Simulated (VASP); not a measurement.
Calculation: PBEsol GGA, VASP's PBE PAW potentials (set 64) (plane waves; VASP). For the alloy's cell: Numerical set-up: 400 eV cut-off, 9×9×3 Γ-centred mesh, tetrahedra with Blöchl corrections, potentials In_d Sb As.

| end member | E (eV/atom) | V (Å³/atom) | gap (eV) |
|---|---|---|---|
| InAs (zinc blende) | -4.2451 | 28.24 | 0.00 |
| InSb (zinc blende) | -3.8500 | 34.62 | 0.00 |

An ordered cell with a fraction 0.50 of the second end member relaxes to

```xyz
8
Lattice="0.0000 3.1548 3.1548 3.1548 0.0000 3.1548 12.6178 12.6178 0.0012" Properties=species:S:1:pos:R:3 pbc="T T T"
In    12.4940    12.4940     0.1251
In     3.1492     3.1492     0.0056
In     9.5853     9.5853     6.1886
In    12.6214    12.6214     6.3072
Sb     1.5278     1.5278     1.6269
Sb     4.7994     4.7994     1.5102
As     7.9387     7.9387     1.5256
As    10.9743    10.9743     1.6448
```

Unless said otherwise, spin-orbit coupling is left out, though it shifts the bands of the heavy elements here.

Task: Estimate the mixing energy and the gap, and work out from the relaxed lattice above how far the volume deviates from the linear mean.

Result: Its energy is -4.0235 eV/atom, so the mixing energy is 24 meV/atom. The volume of 31.39 Å³/atom lies -0.1 % from the linear mean. The cell is without a gap at this level.
